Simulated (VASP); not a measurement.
A convergence study with VASP on NiSi2 (fluorite): a few settings are varied, all else stays as given below, so the limit is that of these other settings. The cell's lengths are 1 % over those of the tabulated start and one atom is moved, so it is off equilibrium.

```xyz
3
Lattice="0.0000 2.7321 2.7321 2.7321 0.0000 2.7321 2.7321 2.7321 0.0000" Properties=species:S:1:pos:R:3 pbc="T T T"
Si     1.3660     1.3660     1.3660
Si     4.0981     4.0981     4.0981
Ni     0.0606     0.0000     0.0000
```

Method: LDA (Ceperley-Alder, Perdew-Zunger), VASP's LDA PAW potentials (set 64) (plane waves; VASP). The last row used: ADDGRID = .TRUE., 500 eV cut-off, 11×11×11 Γ-centred mesh, first-order Methfessel-Paxton smearing of 0.10 eV, potentials Si Ni.

| setting | E (eV/atom) | pressure (GPa) | largest force (eV/Å) | plane waves |
|---|---|---|---|---|
| ADDGRID = unset, ENCUT = 200, PREC = Low | ___ | ___ | ___ | 271 |
| ADDGRID = unset, ENCUT = 200, PREC = Normal | -6.4267 | -40.64 | 0.408 | 271 |
| ADDGRID = .TRUE., ENCUT = 200, PREC = Normal | -6.4267 | -40.63 | 0.414 | 271 |
| ADDGRID = .TRUE., ENCUT = 200, PREC = Accurate | -6.4254 | -40.75 | 0.414 | 271 |
| ADDGRID = unset, ENCUT = 300, PREC = Low | ___ | -9.17 | ___ | 531 |
| ADDGRID = unset, ENCUT = 300, PREC = Normal | -6.6014 | -9.17 | 0.477 | 531 |
| ADDGRID = .TRUE., ENCUT = 300, PREC = Normal | -6.6014 | -9.18 | 0.480 | 531 |
| ADDGRID = .TRUE., ENCUT = 300, PREC = Accurate | -6.6017 | -9.17 | 0.480 | 531 |
| ADDGRID = unset, ENCUT = 400, PREC = Low | -6.6039 | -9.11 | 0.490 | 751 |
| ADDGRID = unset, ENCUT = 400, PREC = Normal | -6.6037 | -9.12 | 0.482 | 751 |
| ADDGRID = .TRUE., ENCUT = 400, PREC = Normal | -6.6037 | -9.12 | 0.482 | 751 |
| ADDGRID = .TRUE., ENCUT = 400, PREC = Accurate | -6.6037 | -9.12 | 0.482 | 751 |
| ADDGRID = unset, ENCUT = 500, PREC = Low | -6.6034 | -8.97 | 0.489 | 1044 |
| ADDGRID = unset, ENCUT = 500, PREC = Normal | -6.6032 | -8.97 | 0.481 | 1044 |
| ADDGRID = .TRUE., ENCUT = 500, PREC = Normal | -6.6032 | -8.97 | 0.481 | 1044 |
| ADDGRID = .TRUE., ENCUT = 500, PREC = Accurate | -6.6032 | -8.97 | 0.481 | 1044 |

Problem. Some entries are withheld; supply them.

Solution. 
- ADDGRID = unset, ENCUT = 200, PREC = Low, E (eV/atom): -6.4268
- ADDGRID = unset, ENCUT = 200, PREC = Low, pressure (GPa): -40.62
- ADDGRID = unset, ENCUT = 200, PREC = Low, largest force (eV/Å): 0.423
- ADDGRID = unset, ENCUT = 300, PREC = Low, E (eV/atom): -6.6016
- ADDGRID = unset, ENCUT = 300, PREC = Low, largest force (eV/Å): 0.488

Left out are rungs that failed or repeat a setting and relaxations that didn't move; long series are thinned to 24 rows.

The compound is NiSi2 in the fluorite structure. The cell was not relaxed at this level, it is distorted from the ideal structure. The run is not spin-polarised, so no magnetic state was tried.
